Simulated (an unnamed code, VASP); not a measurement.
**BeGeP2: VASP beside the unnamed code**

```xyz
4
Lattice="1.8381 1.0612 6.0052 -1.8381 1.0612 6.0052 0.0000 -2.1224 6.0052" Properties=species:S:1:pos:R:3 pbc="T T T"
Be    1.8381    1.0612    6.1369
Ge    0.0000    0.0000    8.8738
P     0.0000    0.0000    6.6057
P     0.0000    0.0000   15.9159
```

Change from the starting cell: uniaxial_z strain +0.4%.

Alike in both runs: task single point; functional r2SCAN; k mesh 8 × 8 × 8; occupations fermi-dirac, width 0.02 eV; no spin polarisation.

|  | VASP | unnamed code |
| --- | --- | --- |
| version | VASP 6.6.1 | unnamed code |
| potentials or method | VASP PAW PBE potentials, release 64 (Be, Ge_d, P) | plane waves, PAW |
| plane-wave cutoff (eV) | 520 | 500 |
| valence electrons in the cell | 26 | 26 |

The unnamed code gave:

```
pressure (GPa)                                                : -0.3
traceless stress, the component that is largest in VASP (GPa) : -0.39
rms of the force components (eV/Å)                            : 0.001
```

**Question.** Estimate VASP's values.

**Answer.** Pressure (GPa): -0.4; traceless stress, the component that is largest in VASP (GPa): -0.42; rms of the force components (eV/Å): 0.011.

VASP's potentials were made for PBE, not for r2SCAN. Atom by atom the forces differ by 0.010 eV/Å (rms over components).
